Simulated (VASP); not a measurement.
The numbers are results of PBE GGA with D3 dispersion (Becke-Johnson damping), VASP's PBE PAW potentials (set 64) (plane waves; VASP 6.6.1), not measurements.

The input files of a VASP run:

**KPOINTS**
```
kpoints
0
G
 4 4 1
0 0 0
```

POSCAR:
```
MoTe2 on Cu
1.0
  7.0400000000   0.0000000000   0.0000000000
 -3.5200000000   6.0968190000   0.0000000000
  0.0000000000   0.0000000000  27.7543830000
Cu Te Mo
28 8 4
Cart
  3.5200000000   6.0968190000   7.8080489772
  0.4950372620   1.4658104077   9.7518819805
  1.5280617025   0.3009661545  11.6773542938
  3.5200000000   6.0968190000  13.6005100403
 -0.5018049573   2.6181330879   7.7814233871
 -0.0000035200   4.0645480323   9.7378152515
  1.0002719584   2.9439073775  11.7098505936
 -0.4508777236   2.5568230718  13.7562843736
 -1.0017278153   5.2223283080   7.7814233871
  3.0181663301   0.5718202852   9.7257111016
  0.4703655113   5.4911262603  11.7098505936
 -1.0802874621   5.2088790368  13.7562843736
  2.0084227772   1.7420130003   7.7900451446
  2.5061277155   3.1971000753   9.7257111016
  3.5200035200   2.0322709677  11.6208403306
  2.0416857701   1.7814213123  13.6203078634
  1.5035327725   4.3531766041   7.7814233871
  2.0030523515   5.7926286519   9.7518819805
  3.0166134782   4.6229956357  11.6773542938
  1.5311651858   4.4279358913  13.7562843736
  4.5271611384   0.8683386913   7.7900451446
  5.0357059544   2.3278986396   9.7257111016
  6.0153248204   1.1728572092  11.6773542938
  4.4764010435   0.8774411329  13.6203078634
  4.0244160845   3.4864673084   7.7900451446
 -2.4980896135   4.9351989403   9.7518819805
 -1.4706374697   3.7586043622  11.7098505936
  4.0419131864   3.4379565548  13.6203078634
 -0.0128548967   2.0231319098  20.0330393315
 -0.0252494972   2.0426917166  16.4302416253
 -1.7614819270   5.0963857125  20.0330393315
 -1.7383453384   5.0973398482  16.4302416253
  3.5200035200   2.0322709677  20.0219455993
  3.5200035200   2.0322709677  16.4069692144
  1.7743473848   5.0741142802  20.0330393315
  1.7636053956   5.0536003383  16.4302416253
  1.7532246329   1.0294289112  18.2344545702
 -0.0000035200   4.0645480323  18.2525999695
  5.2718725981   1.0036287510  18.2344545702
  3.5348922090   4.0637674346  18.2344545702
```

**INCAR**
```
! general
SYSTEM  = MoTe2 on Cu
PREC    = Normal
ENCUT   = 350   ! plane-wave cut-off (eV)
LREAL   = Auto   ! projection in real space or not
LASPH   = .TRUE.   ! aspherical one-centre terms
SYMPREC = 1E-4

! electronic loop
EDIFF   = 1E-6
NELM    = 100
NELMIN  = 4
ALGO    = Normal   ! blocked Davidson
LMAXMIX = 4   ! l cut-off of mixed one-centre charges

! smearing
ISMEAR  = 1
SIGMA   = 0.1   ! width (eV)

! functional
GGA     = PE   ! PBE
IVDW    = 12   ! D3, Becke-Johnson

! output
LWAVE   = .FALSE.
LCHARG  = .FALSE.
LORBIT  = 11
LVHAR   = .TRUE.

! other
LDIPOL  = .TRUE.
IDIPOL  = 3
DIPOL   = 0.5 0.5 0.5
```

POTCAR, in this order: Cu Te Mo (PBE.64 set). Program: vasp_std. Read from the step before: WAVECAR.

Output

**OUTCAR**
```
 ion  position               nearest neighbor table
   1  0.000  0.000  0.281-  18 2.48  26 2.48   2 2.48  21 2.66  13 2.66  25 2.66   9 2.67  17 2.67
                             5 2.67
   2  0.191  0.240  0.351-  23 2.47   3 2.48   1 2.48   5 2.49  13 2.49   7 2.50  22 2.64   6 2.65
                            14 2.65  10 2.68  18 2.68  26 2.68
   3  0.242  0.049  0.421-  10 2.47  26 2.47   4 2.47   2 2.48  16 2.50  12 2.56  11 2.62  15 2.64
                            27 2.69   7 2.70  23 2.70  19 2.70
   4  0.000  0.000  0.490-   3 2.47  23 2.47  19 2.47  12 2.60  20 2.60   8 2.60  24 2.71  16 2.71
                            28 2.71
   5  0.143  0.429  0.280-  22 2.47   6 2.48   2 2.49  17 2.65   9 2.65  13 2.66  25 2.66  21 2.67
                             1 2.67
   6  0.333  0.667  0.351-  27 2.48  11 2.48   7 2.48   9 2.48   5 2.48  17 2.48  26 2.65  18 2.65
                             2 2.65  10 2.65  22 2.65  14 2.65
   7  0.384  0.483  0.422-  16 2.47   6 2.48  14 2.50   2 2.50   8 2.54  20 2.58  27 2.60  11 2.60
                            19 2.62  15 2.68  23 2.69   3 2.70
   8  0.146  0.419  0.496-   7 2.54  23 2.56  27 2.58   4 2.60  16 2.61  28 2.70  24 2.70  20 2.73
                            12 2.73  30 2.76
   9  0.286  0.857  0.280-  10 2.47   6 2.48  26 2.49  17 2.65   5 2.65  25 2.66  21 2.66  13 2.67
                             1 2.67
  10  0.476  0.094  0.350-  15 2.44   3 2.47  21 2.47   9 2.47  13 2.48  11 2.50  26 2.64   6 2.65
                            18 2.65  22 2.67  14 2.67   2 2.68
  11  0.517  0.901  0.422-  24 2.47   6 2.48  10 2.50  18 2.50  20 2.54  12 2.58  27 2.60   7 2.60
                             3 2.62  15 2.68  19 2.69  23 2.70
  12  0.274  0.854  0.496-  27 2.54   3 2.56  11 2.58   4 2.60  28 2.61  24 2.70  16 2.70  20 2.73
                             8 2.73  32 2.76
  13  0.428  0.286  0.281-  14 2.47  10 2.48   2 2.49   1 2.66   5 2.66  17 2.66   9 2.67  21 2.67
                            25 2.67
  14  0.618  0.524  0.350-  15 2.44  19 2.47  13 2.47  17 2.47  25 2.48   7 2.50  18 2.64   6 2.65
                             2 2.65  22 2.67  10 2.67  26 2.68
  15  0.667  0.333  0.419-  22 2.44  10 2.44  14 2.44  24 2.50  28 2.50  16 2.50  23 2.64   3 2.64
                            19 2.64  11 2.68  27 2.68   7 2.68
  16  0.436  0.292  0.491-   7 2.47   3 2.50  15 2.50  24 2.60  28 2.60   8 2.61  20 2.70  12 2.70
                             4 2.71  34 3.16
  17  0.571  0.714  0.280-  14 2.47   6 2.48  18 2.49   9 2.65   5 2.65  21 2.66  13 2.66  25 2.67
                             1 2.67
  18  0.760  0.950  0.351-  19 2.47  23 2.48   1 2.48  17 2.49  21 2.49  11 2.50  14 2.64   6 2.65
                            10 2.65  22 2.68  26 2.68   2 2.68
  19  0.808  0.758  0.421-  14 2.47  18 2.47   4 2.47  26 2.48  28 2.50  20 2.56   7 2.62  15 2.64
                            11 2.69  27 2.70   3 2.70  23 2.70
  20  0.581  0.726  0.496-  11 2.54  19 2.56   7 2.58   4 2.60  24 2.61  16 2.70  28 2.70  12 2.73
...
```

File OSZICAR:
```
       N       E                     dE             d eps       ncg     rms          rms(c)
DAV:   1    -0.170101261626E+03   -0.17010E+03   -0.46364E-03  3244   0.124E+00    0.250E-01
DAV:   2    -0.170157132245E+03   -0.55871E-01   -0.14054E-01  2864   0.752E+00    0.104E+00
DAV:   3    -0.170098188385E+03    0.58944E-01   -0.74603E-02  2476   0.690E+00    0.125E-01
DAV:   4    -0.170097893490E+03    0.29490E-03   -0.11899E-03  2660   0.805E-01    0.352E-02
DAV:   5    -0.170097880978E+03    0.12512E-04   -0.47293E-04  2552   0.186E-01    0.165E-02
DAV:   6    -0.170097896028E+03   -0.15050E-04   -0.15940E-04  2512   0.661E-02    0.104E-02
DAV:   7    -0.170097896170E+03   -0.14137E-06   -0.50738E-06  1824   0.262E-02
   1 F= -.18892956E+03 E0= -.18892307E+03  d E =-.194734E-01
```

### OUTCAR
```
------------------------ aborting loop because EDIFF is reached ----------------------------------------
 Edisp (eV)  -18.83166
  FORCE on cell =-STRESS in cart. coord.  units (eV):
  Direction    XX          YY          ZZ          XY          YZ          ZX
  --------------------------------------------------------------------------------------
  Total     -30.19532   -30.19532    -2.65943    -0.00005     0.00000    -0.00000
  in kB     -40.61090   -40.61090    -3.57677    -0.00007     0.00000    -0.00000
  external pressure =      -28.27 kB  Pullay stress =        0.00 kB
  volume of cell :     1191.26
      direct lattice vectors                 reciprocal lattice vectors
     7.040000000  0.000000000  0.000000000     0.142045455  0.082009979  0.000000000
    -3.520000000  6.096819000  0.000000000     0.000000000  0.164019959  0.000000000
     0.000000000  0.000000000 27.754383000     0.000000000  0.000000000  0.036030345
 POSITION                                       TOTAL-FORCE (eV/Angst)
 -----------------------------------------------------------------------------------
      0.00000      0.00000      7.80805        -0.000000      0.000000     -0.116855
      0.49504      1.46581      9.75188         0.029283      0.009509     -0.060213
      1.52806      0.30097     11.67735        -0.004492     -0.021401      0.300382
      0.00000      0.00000     13.60051        -0.000000      0.000000      0.352478
     -0.50180      2.61813      7.78142         0.022162     -0.015398     -0.136544
     -0.00000      4.06455      9.73782        -0.000000      0.000000     -0.093440
      1.00027      2.94391     11.70985         0.023423     -0.034105      0.252383
     -0.45088      2.55682     13.75628        -0.061787      0.060601      0.050938
     -1.00173      5.22233      7.78142        -0.024416     -0.011494     -0.136544
      3.01817      0.57182      9.72571         0.015526     -0.033960     -0.080875
      0.47037      5.49113     11.70985         0.017824      0.037338      0.252383
     -1.08029      5.20888     13.75628         0.083376      0.023209      0.050938
      2.00842      1.74201      7.79005        -0.016448     -0.014701     -0.138647
      2.50613      3.19710      9.72571        -0.037174      0.003534     -0.080875
      3.52000      2.03227     11.62084        -0.000000      0.000000      0.355273
      2.04169      1.78142     13.62031        -0.023696     -0.058226      0.315770
      1.50353      4.35318      7.78142         0.002254      0.026892     -0.136544
      2.00305      5.79263      9.75188        -0.022877      0.020605     -0.060213
      3.01661      4.62300     11.67735        -0.016288      0.014591      0.300382
      1.53117      4.42794     13.75628        -0.021589     -0.083810      0.050938
      4.52716      0.86834      7.79005         0.020956     -0.006893     -0.138647
      5.03571      2.32790      9.72571         0.021647      0.030426     -0.080875
      6.01532      1.17286     11.67735         0.020780      0.006810      0.300382
      4.47640      0.87744     13.62031         0.062273      0.008592      0.315770
      4.02442      3.48647      7.79005        -0.004508      0.021595     -0.138647
     -2.49809      4.93520      9.75188        -0.006406     -0.030114     -0.060213
     -1.47064      3.75860     11.70985        -0.041248     -0.003233      0.252383
      4.04191      3.43796     13.62031        -0.038577      0.049634      0.315770
     -0.01285      2.02313     20.03304         0.029121      0.049679      0.136899
     -0.02525      2.04269     16.43024         0.044340     -0.003883     -0.359458
     -1.76148      5.09639     20.03304         0.028463     -0.050059      0.136899
     -1.73835      5.09734     16.43024        -0.025533     -0.036459     -0.359458
      3.52000      2.03227     20.02195        -0.000000      0.000000      0.185646
      3.52000      2.03227     16.40697        -0.000000      0.000000     -0.349628
      1.77435      5.07411     20.03304        -0.057584      0.000380      0.136899
      1.76361      5.05360     16.43024        -0.018808      0.040341     -0.359458
      1.75322      1.02943     18.23445         0.022890      0.012453     -0.299742
     -0.00000      4.06455     18.25260        -0.000000      0.000000     -0.276149
      5.27187      1.00363     18.23445        -0.022230      0.013597     -0.299742
      3.53489      4.06377     18.23445        -0.000660     -0.026050     -0.299742
 -----------------------------------------------------------------------------------
    total drift:                               -0.007788      0.003660     -0.206132
  FREE ENERGIE OF THE ION-ELECTRON SYSTEM (eV)
  ---------------------------------------------------
  free  energy   TOTEN  =      -188.9295598765 eV

  energy  without entropy=     -188.9100864897  energy(sigma->0) =     -188.92306875

 total charge

# of ion       s       p       d       tot
------------------------------------------
    1        0.441   0.267   9.190   9.898
    2        0.439   0.370   9.176   9.985
    3        0.435   0.370   9.173   9.978
    4        0.441   0.285   9.193   9.920
    5        0.444   0.266   9.190   9.901
    6        0.444   0.374   9.179   9.997
    7        0.434   0.369   9.172   9.975
    8        0.418   0.301   9.176   9.896
    9        0.444   0.266   9.190   9.901
   10        0.443   0.376   9.178   9.997
   11        0.434   0.369   9.172   9.975
   12        0.418   0.301   9.176   9.896
   13        0.441   0.268   9.190   9.899
   14        0.443   0.376   9.178   9.997
   15        0.448   0.377   9.179  10.004
   16        0.439   0.285   9.193   9.917
   17        0.444   0.266   9.190   9.901
   18        0.439   0.370   9.176   9.985
   19        0.435   0.370   9.173   9.978
   20        0.418   0.301   9.176   9.896
   21        0.441   0.268   9.190   9.899
   22        0.443   0.376   9.178   9.997
   23        0.435   0.370   9.173   9.978
   24        0.439   0.285   9.193   9.917
   25        0.441   0.268   9.190   9.899
   26        0.439   0.370   9.176   9.985
   27        0.434   0.369   9.172   9.975
   28        0.439   0.285   9.193   9.917
   29        1.383   1.983   0.062   3.428
   30        1.381   1.954   0.078   3.413
   31        1.383   1.983   0.062   3.428
   32        1.381   1.954   0.078   3.413
   33        1.383   1.984   0.063   3.430
   34        1.385   1.941   0.073   3.400
   35        1.383   1.983   0.062   3.428
   36        1.381   1.954   0.078   3.413
   37        0.354   0.433   4.405   5.193
   38        0.356   0.436   4.408   5.201
   39        0.354   0.433   4.405   5.193
   40        0.354   0.433   4.405   5.193
--------------------------------------------------
tot         24.733  26.593 275.264 326.590
```
(Selected blocks of OUTCAR.)

File OUTCAR:
```
 val. band max:        2.0911923737   @ k =   0.2500   0.0000   0.0000

 cond. band min:       2.1144310087   @ k =   0.2500   0.2500   0.0000


 Fermi energy:         2.1046370602

 k-point     1 :       0.0000    0.0000    0.0000
  band No.  band energies     occupation
      1     -11.6009      2.00000
      2     -10.6759      2.00000
      3      -9.6418      2.00000
      4      -9.6418      2.00000
      5      -9.6049      2.00000
      6      -9.2127      2.00000
      7      -9.2107      2.00000
      8      -9.2107      2.00000
      9      -6.6827      2.00000
     10      -5.3742      2.00000
     11      -4.4080      2.00000
     12      -4.4080      2.00000
     13      -4.4072      2.00000
     14      -4.2365      2.00000
     15      -3.6116      2.00000
     16      -3.6013      2.00000
     17      -3.6013      2.00000
     18      -3.2964      2.00000
     19      -3.2806      2.00000
     20      -3.2622      2.00000
     21      -3.2622      2.00000
     22      -3.2293      2.00000
     23      -3.2175      2.00000
     24      -3.2174      2.00000
     25      -2.7946      2.00000
     26      -2.7946      2.00000
     27      -2.7680      2.00000
     28      -2.7402      2.00000
     29      -2.5787      2.00000
     30      -2.5787      2.00000
     31      -2.5449      2.00000
     32      -2.4537      2.00000
     33      -2.4364      2.00000
     34      -2.4364      2.00000
     35      -2.0873      2.00000
     36      -2.0873      2.00000
     37      -2.0720      2.00000
     38      -2.0372      2.00000
     39      -2.0362      2.00000
     40      -2.0362      2.00000
     41      -1.9174      2.00000
     42      -1.8908      2.00000
     43      -1.8908      2.00000
     44      -1.8838      2.00000
     45      -1.8701      2.00000
     46      -1.8700      2.00000
     47      -1.6231      2.00000
     48      -1.6231      2.00000
     49      -1.6135      2.00000
     50      -1.5936      2.00000
     51      -1.5833      2.00000
...
```

This is a single-point run on a geometry that is not relaxed at these settings: forces of up to 0.36 eV/Å remain. The stack is a metal, so the "val. band max" and "cond. band min" lines only give the nearest levels on the coarse k-mesh, not a band gap.  Unless said otherwise, spin-orbit coupling is left out, though it shifts the bands of the heavy elements here.

The cell is a stack of a 2H-MoTe2 monolayer and a four-layer slab of fcc Cu on one in-plane lattice. The copper is stretched in the plane to fit, so its energy, stress and levels are those of a strained slab.
